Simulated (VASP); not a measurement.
These are PBEsol GGA, VASP's PBE PAW potentials (set 64) (plane waves; VASP) values and carry that method's errors.

VASP input:

**KPOINTS**
```
Automatic
0
gamma
  3 2 1
```

INCAR:
```
SYSTEM = Cu
ENCUT = 300
LWAVE = F
LREAL = Auto   # projection in real space or not
ALGO = Normal   # blocked Davidson
EDIFF = 1E-6
ISIF = 2   # forces and stress, cell fixed
NELM = 100   # most electronic steps
ISMEAR = 1   # Methfessel-Paxton
SIGMA = 0.3
LCHARG = F
PREC = Accurate
LMAXMIX = 4
GGA = PS   # PBEsol
LASPH = T
```

### POSCAR
```
Cu
1.0
  3.6074800000   0.0000000000   0.0000000000
  0.0000000000   5.1017480000   0.0000000000
  0.0000000000   0.0000000000  24.8537000000
Cu
16
direct
  0.0000000000   0.6250000000   0.3727730000
  0.5000000000   0.3750000000   0.3218840000
  0.0000000000   0.1250000000   0.3727730000
  0.5000000000   0.8750000000   0.3218840000
  0.0000000000   0.1250000000   0.4745530000
  0.5000000000   0.8750000000   0.4236630000
  0.0000000000   0.6250000000   0.4745530000
  0.5000000000   0.3750000000   0.4236630000
  0.0000000000   0.6250000000   0.5763330000
  0.5000000000   0.3750000000   0.5254430000
  0.0000000000   0.1250000000   0.5763330000
  0.5000000000   0.8750000000   0.5254430000
  0.0000000000   0.1250000000   0.6781160000
  0.5000000000   0.8750000000   0.6272270000
  0.0000000000   0.6250000000   0.6781160000
  0.5000000000   0.3750000000   0.6272270000
```

POTCAR, in this order: Cu (PBE.64 set). Program: vasp_std.

What VASP printed:

### OSZICAR
```
       N       E                     dE             d eps       ncg     rms          rms(c)
DAV:   1     0.143376358517E+04    0.14338E+04   -0.55646E+04   848   0.149E+03
DAV:   2     0.922906894429E+02   -0.13415E+04   -0.13001E+04   840   0.388E+02
DAV:   3    -0.721830052114E+02   -0.16447E+03   -0.15016E+03   866   0.184E+02
DAV:   4    -0.792542584738E+02   -0.70713E+01   -0.69310E+01   920   0.507E+01
DAV:   5    -0.794684368754E+02   -0.21418E+00   -0.21321E+00   984   0.714E+00    0.318E+01
DAV:   6    -0.700967512828E+02    0.93717E+01   -0.18909E+02   920   0.132E+02    0.170E+01
DAV:   7    -0.635219787153E+02    0.65748E+01   -0.35065E+01   976   0.621E+01    0.292E+00
DAV:   8    -0.636182754592E+02   -0.96297E-01   -0.35047E+00  1016   0.356E+01    0.308E+00
DAV:   9    -0.635156204813E+02    0.10265E+00   -0.97928E-01   928   0.200E+01    0.166E+00
DAV:  10    -0.634817782239E+02    0.33842E-01   -0.17650E-01  1368   0.813E+00    0.114E+00
DAV:  11    -0.634636968424E+02    0.18081E-01   -0.11784E-01   968   0.855E+00    0.615E-01
DAV:  12    -0.634617508909E+02    0.19460E-02   -0.40258E-02  1055   0.369E+00    0.310E-01
DAV:  13    -0.634618263168E+02   -0.75426E-04   -0.20184E-02   960   0.236E+00    0.234E-01
DAV:  14    -0.634611090113E+02    0.71731E-03   -0.57873E-03   951   0.160E+00    0.855E-02
DAV:  15    -0.634612300982E+02   -0.12109E-03   -0.24979E-03   920   0.829E-01    0.533E-02
DAV:  16    -0.634615992878E+02   -0.36919E-03   -0.16481E-03   868   0.539E-01    0.933E-02
DAV:  17    -0.634615271597E+02    0.72128E-04   -0.86885E-04   916   0.436E-01    0.258E-02
DAV:  18    -0.634616275739E+02   -0.10041E-03   -0.24325E-04   909   0.183E-01    0.245E-02
DAV:  19    -0.634617184900E+02   -0.90916E-04   -0.37400E-05  1020   0.765E-02    0.195E-02
DAV:  20    -0.634617386106E+02   -0.20121E-04   -0.38276E-05   911   0.578E-02    0.468E-03
DAV:  21    -0.634617686487E+02   -0.30038E-04   -0.94818E-06   900   0.380E-02    0.585E-03
DAV:  22    -0.634617847195E+02   -0.16071E-04   -0.51896E-06   812   0.256E-02    0.223E-03
DAV:  23    -0.634617995778E+02   -0.14858E-04   -0.12614E-06   544   0.122E-02    0.317E-03
DAV:  24    -0.634618098146E+02   -0.10237E-04   -0.91939E-07   540   0.163E-02    0.801E-04
DAV:  25    -0.634618153448E+02   -0.55302E-05   -0.57757E-07   500   0.830E-03    0.117E-03
DAV:  26    -0.634618184827E+02   -0.31379E-05   -0.28611E-07   504   0.546E-03    0.359E-04
DAV:  27    -0.634618186345E+02   -0.15180E-06   -0.47447E-08   536   0.234E-03
   1 F= -.63461819E+02 E0= -.63444386E+02  d E =-.522983E-01
```

OUTCAR:
```
------------------------ aborting loop because EDIFF is reached ----------------------------------------
  FORCE on cell =-STRESS in cart. coord.  units (eV):
  Direction    XX          YY          ZZ          XY          YZ          ZX
  --------------------------------------------------------------------------------------
  Total      -12.5786049    -10.5065797    -10.9698777     -0.0000000     -0.0000000      0.0000000
  in kB      -44.0584356    -36.8008587    -38.4236292     -0.0000000     -0.0000000      0.0000000
  external PRESSURE =     -39.7609745 kB  Pullay stress =       0.0000000 kB
  volume of cell :      457.42
      direct lattice vectors                 reciprocal lattice vectors
     3.607480000  0.000000000  0.000000000     0.277201814  0.000000000  0.000000000
     0.000000000  5.101748000  0.000000000     0.000000000  0.196011249  0.000000000
     0.000000000  0.000000000 24.853700000     0.000000000  0.000000000  0.040235458
 POSITION                                       TOTAL-FORCE (eV/Angst)
 -----------------------------------------------------------------------------------
      0.00000      3.18859      9.26479        -0.000000      0.000000     -0.170461
      1.80374      1.91316      8.00001        -0.000000     -0.000000      0.533929
      0.00000      0.63772      9.26479        -0.000000      0.000000     -0.170461
      1.80374      4.46403      8.00001        -0.000000     -0.000000      0.533929
      0.00000      0.63772     11.79440        -0.000000      0.000000     -0.098054
      1.80374      4.46403     10.52959        -0.000000     -0.000000      0.058800
      0.00000      3.18859     11.79440        -0.000000      0.000000     -0.098054
      1.80374      1.91316     10.52959        -0.000000      0.000000      0.058800
      0.00000      3.18859     14.32401         0.000000      0.000000     -0.058800
      1.80374      1.91316     13.05920         0.000000     -0.000000      0.098054
      0.00000      0.63772     14.32401         0.000000      0.000000     -0.058800
      1.80374      4.46403     13.05920         0.000000     -0.000000      0.098054
      0.00000      0.63772     16.85369        -0.000000      0.000000     -0.533929
      1.80374      4.46403     15.58891         0.000000     -0.000000      0.170461
      0.00000      3.18859     16.85369        -0.000000      0.000000     -0.533929
      1.80374      1.91316     15.58891         0.000000      0.000000      0.170461
 -----------------------------------------------------------------------------------
    total drift:                               -0.000000      0.000000      0.207081
  FREE ENERGIE OF THE ION-ELECTRON SYSTEM (eV)
  ---------------------------------------------------
  free  energy   TOTEN  =       -63.4618186345 eV

  energy  without entropy=      -63.4095203351  energy(sigma->0) =      -63.44438587
```
(Selected blocks of OUTCAR.)

At this cut-off the stress carries a Pulay error, which pulls relaxed volumes low. The cell holds a wide vacuum, so values per volume refer to the whole cell.

The cell is an unrelaxed slab of fcc copper with vacuum, slightly compressed along the surface normal: neighbours along it are 2.53 Å apart, against 2.55 Å in the plane. The k-mesh is coarse for a metal, so the forces and stress shouldn't be taken as converged.
